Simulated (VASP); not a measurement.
Here is a VASP 6.6.1 calculation.

Contents of INCAR:

```
SYSTEM = NbSiO4
ALGO = Fast
EDIFF = 1E-5
EDIFFG = -0.03
ENCUT = 520
GGA = PE
IBRION = 2
ISIF = 3
ISMEAR = 0
ISYM = 0
KPAR = 2
LASPH = .TRUE.
LCHARG = .FALSE.
LREAL = Auto
LWAVE = .FALSE.
NELM = 80
NSW = 110
PREC = Normal
SIGMA = 0.05
```

File KPOINTS:

```
k-points
0
G
  3 4 4
  0 0 0
```

The input POSCAR:

```
NbSiO4
1.0
    6.0154185700      0.0469044400      0.0724271800
    0.0717285400      2.9213926000      4.0573475300
    0.0272337300     -2.9063923600      4.0469333400
Nb Si O
2 2 8
Direct
    0.7582065600      0.9762267000      0.0094699500
    0.2373440200      0.9417870900      0.0081266400
    0.5042800400      0.6021127800      0.6400979900
    0.9909709400      0.3215870700      0.3139098500
    0.2849046300      0.7280763000      0.7754877100
    0.7469821400      0.7565025200      0.7393337000
    0.5003750300      0.3076250300      0.7548929900
    0.4930339800      0.7426920200      0.3014943200
    0.2234517500      0.2059172200      0.2304015300
    0.7754409500      0.1919428800      0.2379087600
    0.9949463300      0.2436246000      0.7034077900
    0.0094962500      0.6881643600      0.2248862800
```

Potentials or basis: VASP PAW PBE potentials, release 64 (Nb_sv, Si, O).

Command:

```bash
$ cat potpaw_PBE.64/Nb_sv/POTCAR potpaw_PBE.64/Si/POTCAR potpaw_PBE.64/O/POTCAR > POTCAR
$ mpirun -np 2 vasp_std > vasp.out
```

(1) Predict the relaxed volume.

(2) What does it give for the band gap on the k mesh?

(3) What does it give for the space group after relaxing (to 0.05 Å)?

(4) Predict the relaxed cell.

## Answers

(1) 11.88 Å³/atom.

(2) 0.64 eV, indirect (least direct gap 1.18 eV).

(3) Amm2 (No. 38).

(4) a = 6.022 Å, b = 5.024 Å, c = 5.023 Å, α = 69.65°, β = 90.01°, γ = 89.96°.

Caveat: an odd mesh through Γ misses points on the zone boundary, where band edges often lie.

Run time: the PBE cell relaxation behind this (12 atoms in its input) needed 36 min (wall time) on 2 MPI ranks of Intel Xeon Platinum 8375C (Ice Lake). The host was shared with other jobs.
